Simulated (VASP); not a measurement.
Wanted: the native input for a VASP 6.6.1 run.

```
Task                   : relaxation of cell and atoms
Functional             : PBE
Potentials or basis    : VASP PAW PBE potentials, release 64 (Sr_sv, Y_sv, C)
Cutoff                 : 600 eV
k mesh                 : 8 × 8 × 8
Occupations            : gaussian, width 0.1 eV
Spin                   : no spin polarisation
Dipole correction      : no
Further INCAR settings : ALGO = Fast; EDIFF = 1e-07; IBRION = 2; EDIFFG = -0.01; NSW = 100; ISIF = 3
```

The structure of Sr2YC6 lies in POSCAR:

```
Sr2YC6
1.0
    0.0000000000      3.8412326430      3.8412326430
    3.8412326430      0.0000000000      3.8412326430
    3.8412326430      3.8412326430      0.0000000000
Sr Y C
2 1 6
Direct
    0.7500000000      0.7500000000      0.7500000000
    0.2500000000      0.2500000000      0.2500000000
    0.0000000000      0.0000000000      0.0000000000
    0.6584262066      0.3415737934      0.3415737934
    0.3415737934      0.6584262066      0.3415737934
    0.3415737934      0.6584262066      0.6584262066
    0.6584262066      0.6584262066      0.3415737934
    0.3415737934      0.3415737934      0.6584262066
    0.6584262066      0.3415737934      0.6584262066
```

The cell was built by a generator and needn't be a form met in nature.

The cell isn't the ideal one: species swapped into the Cs2ReCl6 type (Fm-3m, No. 225).

The input as run:

INCAR

```
  ALGO = Fast
  EDIFF = 1E-7
  EDIFFG = -0.01
  ENCUT = 600
  GGA = PE
  IBRION = 2
  ISIF = 3
  ISMEAR = 0
  LASPH = True
  LCHARG = False
  LREAL = False
  LWAVE = False
  NELM = 80
  NSW = 100
  PREC = Accurate
  SIGMA = 0.1
```

KPOINTS

```
k-points
0
Gamma
  8 8 8
```

Potentials or basis: VASP PAW PBE potentials, release 64 (Sr_sv, Y_sv, C).

Run with:

```sh
$ cat potpaw_PBE.64/Sr_sv/POTCAR potpaw_PBE.64/Y_sv/POTCAR potpaw_PBE.64/C/POTCAR > POTCAR
$ mpirun -np 1 vasp_std > vasp.out
```

It gave:

| Item | Value |
| --- | --- |
| Relaxed volume | 12.60 Å³/atom |
| Relaxed cell | a = 5.433 Å, b = 5.433 Å, c = 5.433 Å, α = 60.00°, β = 60.00°, γ = 60.00° |
| Space group after relaxing (to 0.05 Å) | Fm-3m (No. 225) |
| Energy gained by relaxing | 0.0 meV/atom |
| Ionic steps | 3 |
| Pressure after relaxing | -0.1 GPa |
| Band gap on the k mesh | none (metal or under the smearing width) |

It took 18 min on 1 thread of Intel(R) Xeon(R) Platinum 8488C (Sapphire Rapids), with other jobs on the host, peak memory 0.45 GiB.
